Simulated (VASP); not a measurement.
# YP (Pm-3m) in VASP: further runs

YP is run at these levels: PBE; tasks: single point.

Everything below comes from runs of VASP 6.6.1. Logs are shortened: lines on timing, memory, paths and dates and some standing lists are left out, and cuts for length are marked.

### Step 1. The cell of the first run

Symmetry: Pm-3m, No. 221, cubic system. The conventional cell has a = 3.476 Å, b = 3.476 Å, c = 3.476 Å, α = 90.00°, β = 90.00°, γ = 90.00°. Within 4.0 Å of Y (site symmetry m-3m) lie 8 P at 3.01 Å and 6 Y at 3.48 Å. Within 4.0 Å of P (site symmetry m-3m) lie 8 Y at 3.01 Å and 6 P at 3.48 Å.

### Step 2. Single point, PBE

Input file INCAR:

```
SYSTEM = YP
PREC = Accurate
ENCUT = 500
EDIFF = 1E-6
ISMEAR = -1
SIGMA = 0.02
LREAL = .False.
LASPH = .True.
NELM = 120
ALGO = Normal
ISIF = 2
LWAVE = .False.
LCHARG = .False.
GGA = PE
NBANDS = 15
GGA_COMPAT = .False.
```

Input file KPOINTS:

```
regular mesh
0
Gamma
  6 6 6
  0 0 0
```

Input file POSCAR:

```
YP
1.0
    3.4760620265      0.0000000000      0.0000000000
    0.0000000000      3.4760620265      0.0000000000
    0.0000000000      0.0000000000      3.4760620265
Y P
1 1
Direct
    0.0000000000      0.0000000000      0.0000000000
    0.5000000000      0.5000000000      0.5000000000
```

Potentials or basis: VASP PAW PBE potentials, release 64 (Y_sv, P).

Run with:

```bash
$ cat potpaw_PBE.64/Y_sv/POTCAR potpaw_PBE.64/P/POTCAR > POTCAR
$ mpirun -np 1 vasp_std > vasp.out
```

OUTCAR:

```text
SYSTEM = YP
   PREC = Accurate
   ENCUT = 500
   EDIFF = 1E-6
   ISMEAR = -1
   LREAL = .False.
   LASPH = .True.
   NELM = 120
   ISIF = 2
   GGA = PE

 ion  position               nearest neighbor table
   1  0.000  0.000  0.000-   2 3.01   2 3.01   2 3.01   2 3.01   2 3.01   2 3.01   2 3.01   2 3.01

   2  0.500  0.500  0.500-   1 3.01   1 3.01   1 3.01   1 3.01   1 3.01   1 3.01   1 3.01   1 3.01

  LATTYP: Found a simple cubic cell.
 ALAT       =     3.4760620265

  Lattice vectors:

 A1 = (   3.4760620265,   0.0000000000,   0.0000000000)
 A2 = (   0.0000000000,   3.4760620265,   0.0000000000)
 A3 = (   0.0000000000,   0.0000000000,   3.4760620265)

Analysis of symmetry for initial positions (statically):
=====================================================================
 Subroutine PRICEL returns:
 Original cell was already a primitive cell.

 Routine SETGRP: Setting up the symmetry group for a
 simple cubic supercell.

 Subroutine GETGRP returns: Found 48 space group operations
 (whereof 48 operations were pure point group operations)
 out of a pool of 48 trial point group operations.

The static configuration has the point symmetry O_h .

Analysis of symmetry for dynamics (positions and initial velocities):
=====================================================================
 Subroutine PRICEL returns:
 Original cell was already a primitive cell.

 Routine SETGRP: Setting up the symmetry group for a
 simple cubic supercell.

 Subroutine GETGRP returns: Found 48 space group operations
 (whereof 48 operations were pure point group operations)
 out of a pool of 48 trial point group operations.

The dynamic configuration has the point symmetry O_h .

 Subroutine INISYM returns: Found 48 space group operations
 (whereof 48 operations are pure point group operations),
 and found     1 'primitive' translations

----------------------------------------------------------------------------------------

                                     Primitive cell

  volume of cell :      42.0013

  direct lattice vectors                    reciprocal lattice vectors
     3.476062027  0.000000000  0.000000000     0.287681863  0.000000000  0.000000000
     0.000000000  3.476062027  0.000000000     0.000000000  0.287681863  0.000000000
     0.000000000  0.000000000  3.476062027     0.000000000  0.000000000  0.287681863

  length of vectors
     3.476062027  3.476062027  3.476062027     0.287681863  0.287681863  0.287681863

[... 83 lines left out ...]
   POTIM  = 0.5000    time-step for ionic-motion
   TEBEG  =    0.0;   TEEND  =   0.0 temperature during run
   PSTRESS=    0.0 pullay stress
   NELECT =      16.0000    total number of electrons
   NUPDOWN=      -1.0000    fix difference up-down
   EMIN   =  10.00;   EMAX   =-10.00  energy-range for DOS
   EFERMI =   0.00;   METHOD = LEGACY
   ISMEAR =    -1;   SIGMA  =   0.02  broadening in eV -4-tet -1-fermi 0-gaus
   EFERMI_NEDOS =   21; number of points for ismear=-14 and -15
   IALGO  =     38    algorithm
   IMIX   =      4    mixing-type and parameters
     AMIX     =   0.40;   BMIX     =  1.00
     AMIX_MAG =   1.60;   BMIX_MAG =  1.00
  volume/ion in A,a.u.               =      21.00       141.72
  Fermi-wavevector in a.u.,A,eV,Ry     =   1.186754  2.242640 19.162236  1.408385
  Thomas-Fermi vector in A             =   2.322920
   LORBIT       =      0    0 simple, 1 ext, 2 COOP (PROOUT), +10 PAW based schemes
   GGA     = PE    functional components
   LHFCALC =     F    Hartree Fock is set to
   AEXX    =    0.0000 exact exchange contribution
   IVDW    =     0    specifies the selected vdW correction
   LEPSILON=     F    determine dielectric tensor
   LRPA    =     F    only Hartree local field effects (RPA)
 non-spin polarized calculation
  energy-cutoff  :      500.00
  volume of cell :       42.00
 maximum number of plane-waves:      1081
 NGX is ok and might be reduce to    28
   NGX = 13   NGY = 13   NGZ = 13

 number of electron      16.0000000 magnetization

 Free energy of the ion-electron system (eV)
  ---------------------------------------------------
  ext. energy  EPLUGINS =         0.00000000
  ---------------------------------------------------
  free energy    TOTEN  =       -13.99403926 eV

  energy without entropy =      -13.99321678  energy(sigma->0) =      -13.99362802

 E-fermi :   5.8191     XC(G=0): -10.5496

 val. band max:        5.6924914634   @ k =   0.3333   0.3333   0.0000
 cond. band min:       5.8696373067   @ k =   0.5000   0.5000   0.1667
 fundamental gap:      0.1771458432
 Fermi energy:         5.8190833100

 k-point     1 :       0.0000    0.0000    0.0000
  band No.  band energies     occupation
      1     -37.1029      2.00000
      2     -16.9161      2.00000
      3     -16.9161      2.00000
      4     -16.9161      2.00000
      5      -5.4426      2.00000
      6       4.9075      2.00000
      7       4.9075      2.00000
      8       5.9410      0.00449
      9       5.9410      0.00449
     10       5.9410      0.00449
     11       9.7231      0.00000
     12       9.7231      0.00000
     13       9.7231      0.00000
     14       9.8667      0.00000
[... 329 lines left out ...]
      2     -17.2178      2.00000
      3     -17.2178      2.00000
      4     -17.2178      2.00000
      5      -2.3113      2.00000
      6       1.4981      2.00000
      7       1.4981      2.00000
      8       1.4981      2.00000
      9       9.8836      0.00000
     10       9.8836      0.00000
     11       9.8836      0.00000
     12      11.7292      0.00000
     13      11.7292      0.00000
     14      12.9651      0.00000
     15      12.9651      0.00000

------------------------ aborting loop because EDIFF is reached ----------------------------------------

  FORCE on cell =-STRESS in cart. coord.  units (eV):
  Direction    XX          YY          ZZ          XY          YZ          ZX
  --------------------------------------------------------------------------------------
  -------------------------------------------------------------------------------------
  Total       -0.0757699     -0.0757699     -0.0757699      0.0000000      0.0000000     -0.0000000
  in kB       -2.8903133     -2.8903133     -2.8903133      0.0000000      0.0000000     -0.0000000
  external PRESSURE =      -2.8903133 kB  Pullay stress =       0.0000000 kB

 VOLUME and BASIS-vectors are now :
 -----------------------------------------------------------------------------
  energy-cutoff  :      500.00
  volume of cell :       42.00
      direct lattice vectors                 reciprocal lattice vectors
     3.476062027  0.000000000  0.000000000     0.287681863  0.000000000  0.000000000
     0.000000000  3.476062027  0.000000000     0.000000000  0.287681863  0.000000000
     0.000000000  0.000000000  3.476062027     0.000000000  0.000000000  0.287681863

 POSITION                                       TOTAL-FORCE (eV/Angst)
 -----------------------------------------------------------------------------------
      0.00000      0.00000      0.00000         0.000000      0.000000      0.000000
      1.73803      1.73803      1.73803         0.000000      0.000000      0.000000
 -----------------------------------------------------------------------------------
    total drift:                               -0.000000      0.000000      0.000000

  FREE ENERGIE OF THE ION-ELECTRON SYSTEM (eV)
  ---------------------------------------------------
  free  energy   TOTEN  =       -13.9940392552 eV

  energy  without entropy=      -13.9932167805  energy(sigma->0) =      -13.99362802
```

OSZICAR:

```text
N       E                     dE             d eps       ncg     rms          rms(c)
DAV:   1     0.403124087966E+02    0.40312E+02   -0.75820E+03   600   0.981E+02
DAV:   2    -0.130734978635E+02   -0.53386E+02   -0.50005E+02   817   0.188E+02
DAV:   3    -0.153667336912E+02   -0.22932E+01   -0.22773E+01   814   0.296E+01
DAV:   4    -0.154287288317E+02   -0.61995E-01   -0.61960E-01   759   0.504E+00
DAV:   5    -0.154304284251E+02   -0.16996E-02   -0.16996E-02   798   0.684E-01    0.235E+01
DAV:   6    -0.140369432494E+02    0.13935E+01   -0.14953E+00   649   0.801E+00    0.195E+01
DAV:   7    -0.139985366211E+02    0.38407E-01   -0.29513E-01   884   0.331E+00    0.101E+01
DAV:   8    -0.139953379797E+02    0.31986E-02   -0.58200E-02   740   0.132E+00    0.499E-01
DAV:   9    -0.139941270710E+02    0.12109E-02   -0.46762E-03   713   0.378E-01    0.274E-01
DAV:  10    -0.139940562462E+02    0.70825E-04   -0.69641E-04   600   0.236E-01    0.117E-01
DAV:  11    -0.139940398292E+02    0.16417E-04   -0.80231E-05   635   0.749E-02    0.554E-02
DAV:  12    -0.139940386340E+02    0.11952E-05   -0.44457E-06   841   0.163E-02    0.162E-02
DAV:  13    -0.139940392552E+02   -0.62124E-06   -0.65763E-07   386   0.617E-03
   1 F= -.13994039E+02 E0= -.13993628E+02  d E =-.822475E-03
```

stdout:

```text
POSCAR found type information on POSCAR Y P
 POSCAR found :  2 types and       2 ions
 scaLAPACK will be used
 LDA part: xc-table for (Slater+PW92), standard interpolation
 POSCAR, INCAR and KPOINTS ok, starting setup
 FFT: planning ... GRIDC
 FFT: planning ... GRID_SOFT
 FFT: planning ... GRID
 WAVECAR not read
 entering main loop
```

Wall time 16 s (1 thread of Intel Xeon Platinum 8488C (Sapphire Rapids), shared host); peak memory 0.17 GiB.

Results:

```yaml
Free_energy: -13.9940 eV
Pressure: -0.3 GPa
Band_gap_on_the_k_mesh: zero (bands 8 and 9 overlap by 0.33 eV)
```

Caveat: the structure was generated, so it needn't be the stable form of YP; semilocal functionals underestimate gaps, and a narrow one can read as zero.

### Step 3. Single point, PBE

Input file INCAR:

```
PREC     = Accurate       # precision mode
ENCUT    = 500            # plane-wave cutoff, eV
EDIFF    = 1E-6           # SCF threshold, eV
ISMEAR   = 1              # smearing method
SIGMA    = 0.2            # smearing width, eV
LREAL    = False          # projectors in reciprocal space
LASPH    = True           # aspherical terms in the spheres
NELM     = 120            # most SCF steps
ALGO     = Normal         # electronic algorithm
ISIF     = 2              # what is computed and relaxed
LWAVE    = False          # write WAVECAR
LCHARG   = False          # write CHGCAR
GGA      = PE             # functional
NBANDS   = 15             # bands
GGA_COMPAT= False
```

Input file KPOINTS:

```
regular mesh
0
Gamma
  6 6 6
```

POSCAR is that of step 2.

Potentials or basis: VASP PAW PBE potentials, release 64 (Y_sv, P).

Run with:

```bash
$ cat potpaw_PBE.64/Y_sv/POTCAR potpaw_PBE.64/P/POTCAR > POTCAR
$ mpirun -np 1 vasp_std > vasp.out
```

Run time: 21 s. Hardware: 1 thread of Intel Xeon Platinum 8488C (Sapphire Rapids), shared host; peak memory 0.17 GiB.

It converged, with:

* Free energy: -13.9912 eV
* Pressure: -0.2 GPa
* Band gap on the k mesh: zero (bands 8 and 9 overlap by 0.33 eV)

Levels at points of the mesh, in eV from the Fermi level:
```csv
k point,band 5,band 6,band 7,band 8,band 9,band 10,band 11,band 12
"(0.00, 0.00, 0.00)",-11.23,-0.88,-0.88,0.16,0.16,0.16,3.94,3.94
"(0.50, 0.00, 0.00)",-9.59,-5.34,-0.98,-0.98,0.24,4.49,5.04,5.25
"(0.50, 0.50, 0.00)",-9.47,-3.06,-3.06,-0.67,1.14,1.97,1.97,2.90
"(0.50, 0.50, 0.50)",-8.10,-4.29,-4.29,-4.29,4.10,4.10,4.10,5.95
```

Caveat: the structure was generated, so it needn't be the stable form of YP; semilocal functionals underestimate gaps, and a narrow one can read as zero.

### Step 4. Single point, PBE

Input file INCAR:

```
PREC = Accurate ; ENCUT = 500
EDIFF = 1E-6 ; ISMEAR = 1
SIGMA = 0.001 ; LREAL = False
LASPH = True ; NELM = 120
ALGO = Normal ; ISIF = 2
LWAVE = False ; LCHARG = False
GGA = PE ; NBANDS = 15
GGA_COMPAT = False
```

KPOINTS is that of step 3.

POSCAR is that of step 3.

Run with:

```bash
$ cat potpaw_PBE.64/Y_sv/POTCAR potpaw_PBE.64/P/POTCAR > POTCAR
$ mpirun -np 1 vasp_std > vasp.out
```

Run time: 16 s. Hardware: 1 thread of Intel Xeon Platinum 8488C (Sapphire Rapids), shared host; peak memory 0.17 GiB.

Results (log left out):

| Property | Result |
| --- | --- |
| Free energy | -13.9934 eV |
| Pressure | -0.3 GPa |
| Band gap on the k mesh | zero (bands 8 and 9 overlap by 0.33 eV) |

Levels at points of the mesh, in eV from the Fermi level:
| k point | band 6 | band 7 | band 8 | band 9 | band 10 | band 11 |
| --- | --- | --- | --- | --- | --- | --- |
| (0.00, 0.00, 0.00) | -0.96 | -0.96 | 0.07 | 0.07 | 0.07 | 3.85 |
| (0.50, 0.00, 0.00) | -5.42 | -1.07 | -1.07 | 0.15 | 4.40 | 4.95 |
| (0.50, 0.50, 0.00) | -3.14 | -3.14 | -0.76 | 1.06 | 1.89 | 1.89 |
| (0.50, 0.50, 0.50) | -4.37 | -4.37 | -4.37 | 4.01 | 4.01 | 4.01 |

Caveat: the structure was generated, so it needn't be the stable form of YP; semilocal functionals underestimate gaps, and a narrow one can read as zero.

### Step 5. Single point, PBE

Input file INCAR:

```
SYSTEM = YP
ALGO = Normal ; EDIFF = 1E-6
ENCUT = 500 ; GGA = PE
GGA_COMPAT = .False. ; ISIF = 2
ISMEAR = 0 ; LASPH = .True.
LCHARG = .True. ; LELF = .True.
LREAL = .False. ; LVHAR = .True.
LWAVE = .False. ; NBANDS = 15
NELM = 120 ; PREC = Accurate
SIGMA = 0.05
```

Input file KPOINTS:

```
k-points
0
Gamma
  6 6 6
  0 0 0
```

POSCAR is that of step 4.

Run with:

```bash
$ cat potpaw_PBE.64/Y_sv/POTCAR potpaw_PBE.64/P/POTCAR > POTCAR
$ mpirun -np 1 vasp_std > vasp.out
```

Wall time 19 s (1 thread of Intel Xeon Platinum 8488C (Sapphire Rapids), shared host); peak memory 0.17 GiB.

Results (log left out):

| Property | Result |
| --- | --- |
| Free energy | -13.9940 eV |
| Pressure | -0.3 GPa |
| Band gap on the k mesh | zero (bands 8 and 9 overlap by 0.33 eV) |

Levels at points of the mesh, in eV from the Fermi level:
```csv
k point,band 5,band 6,band 7,band 8,band 9,band 10,band 11,band 12
"(0.00, 0.00, 0.00)",-11.26,-0.91,-0.91,0.12,0.12,0.12,3.90,3.90
"(0.50, 0.00, 0.00)",-9.63,-5.37,-1.02,-1.02,0.20,4.45,5.00,5.21
"(0.50, 0.50, 0.00)",-9.51,-3.09,-3.09,-0.71,1.11,1.93,1.93,2.86
"(0.50, 0.50, 0.50)",-8.13,-4.32,-4.32,-4.32,4.06,4.06,4.06,5.91
```

Caveat: the structure was generated, so it needn't be the stable form of YP; semilocal functionals underestimate gaps, and a narrow one can read as zero.

### Step 6. Overview

```csv
smearing,gap on the mesh (eV),pressure (GPa)
fermi-dirac 0.02 eV,none,-0.3
methfessel-paxton 0.2 eV,none,-0.2
methfessel-paxton 0.001 eV,none,-0.3
gaussian 0.05 eV,none,-0.3
```

Alike in all rows: task single point; level PBE; potentials or basis VASP PAW PBE potentials, release 64 (Y_sv, P); no spin polarisation; cell as given; k mesh 6 × 6 × 6; cutoff (eV) 500.

Caveats: the structure was generated, so it needn't be the stable form of YP; semilocal functionals underestimate gaps, and a narrow one can read as zero.

Absolute energies hang on the potentials; compare differences alone.

The gap in the log of VASP goes by the Fermi energy; the results here count the filled bands.